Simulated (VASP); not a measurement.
Given:

```yaml
crystal:
  lattice:
    - [0.00000, 3.01576, 3.01576]
    - [3.01576, 0.00000, 3.01576]
    - [3.01576, 3.01576, 0.00000]
  atoms:
    - { symbol: In, position: [0.75000, 0.75000, 0.75000] }
    - { symbol: As, position: [0.00000, 0.00000, 0.00000] }
```

All values below come from LDA (Ceperley-Alder, Perdew-Zunger), VASP's LDA PAW potentials (set 64) (plane waves; VASP 6.6.1). Settings: 530 eV cut-off, 10×10×10 Γ-centred mesh, first-order Methfessel-Paxton smearing of 0.10 eV, potentials In_d As.

InAs is a semiconductor, but LDA closes its gap.

Problem. Give the elastic stiffness tensor with the ions relaxed (GPa, in the frame of the cell).

Solution. 
|  | xx | yy | zz | yz | xz | xy |
|---|---|---|---|---|---|---|
| xx | 84.2 | 48.6 | 48.6 | 0.0 | 0.0 | 0.0 |
| yy | 48.6 | 84.2 | 48.6 | 0.0 | 0.0 | 0.0 |
| zz | 48.6 | 48.6 | 84.2 | 0.0 | 0.0 | 0.0 |
| yz | 0.0 | 0.0 | 0.0 | 36.7 | 0.0 | 0.0 |
| xz | 0.0 | 0.0 | 0.0 | 0.0 | 36.7 | 0.0 |
| xy | 0.0 | 0.0 | 0.0 | 0.0 | 0.0 | 36.7 |

Problem. From this tensor, work out the Hill bulk modulus, Hill shear modulus, Young's modulus, Poisson's ratio.

Solution. 
- Hill bulk modulus: 60.4 GPa
- Hill shear modulus: 27.5 GPa
- Young's modulus: 71.5 GPa
- Poisson's ratio: 0.303

The structure comes from a computed database's InAs entry (F-43m); how it stands against other phases isn't given here. It was relaxed first.
